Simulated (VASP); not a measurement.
# Cr: free atom by spin multiplicity

Cr, atom in box, 1 atom in the cell. PBEsol, fixed spin multiplicity; PAW potentials Cr_pv (PBE set).

Vacuum (Å): 10.

## Input

INCAR.step1:
```
PREC     = Accurate       # precision mode
ENCUT    = 700            # plane-wave cutoff, eV
EDIFF    = 1E-5           # SCF threshold, eV
NELM     = 70             # most SCF steps
ALGO     = All            # electronic algorithm
ISMEAR   = 0              # smearing method
SIGMA    = 0.002          # smearing width, eV
LREAL    = False          # projectors in reciprocal space
LASPH    = True           # aspherical terms in the spheres
LMAXMIX  = 4              # l up to which the mixer works
LORBIT   = 11             # projections on sites
LWAVE    = False          # write WAVECAR
LCHARG   = False          # write CHGCAR
GGA      = PS             # functional
ISYM     = 0            
ISPIN    = 2              # spin polarisation
NBANDS   = 16             # bands
NUPDOWN  = 4              # fixed moment
MAGMOM   = 4              # initial moments
```

INCAR.step2, as INCAR.step1 but for:
```
- NUPDOWN = 4
- MAGMOM = 4
+ NUPDOWN = 6
+ MAGMOM = 6
```

INCAR.step3 changes the same tags again: MAGMOM = 8; NUPDOWN = 8.

KPOINTS:
```
k-points
0
Gamma
  1 1 1
```

POSCAR:
```
Cr
1.0
   10.0000000000      0.0000000000      0.0000000000
    0.0000000000     10.3000000000      0.0000000000
    0.0000000000      0.0000000000     10.6000000000
Cr
1
Direct
    0.5000000000      0.5000000000      0.5000000000
```

Commands (each step's output is kept before the next begins):
```
cat potpaw_PBE.64/Cr_pv/POTCAR > POTCAR
cp INCAR.step1 INCAR
mpirun -np 4 vasp_gam > vasp.out
rm WAVECAR CHG
cp INCAR.step2 INCAR
mpirun -np 4 vasp_gam > vasp.out
rm WAVECAR CHG
cp INCAR.step3 INCAR
mpirun -np 4 vasp_gam > vasp.out
```

## Result

- 2S + 1 of lowest energy: 7
- Energy of the lowest multiplicity (eV, against VASP's reference atom): -5.54

Energy by multiplicity:

| 2S + 1 | Energy (eV) | Whole occupations |
|---|---|---|
| 7 | 0.000 | yes |
| 9 | 41.974 | yes |

Limits: Multiplicities 5 didn't converge and aren't compared.

VASP 6.6.1 took 1907 s on 4 cores (AMD EPYC 7R43 (Zen 3)), a shared host.
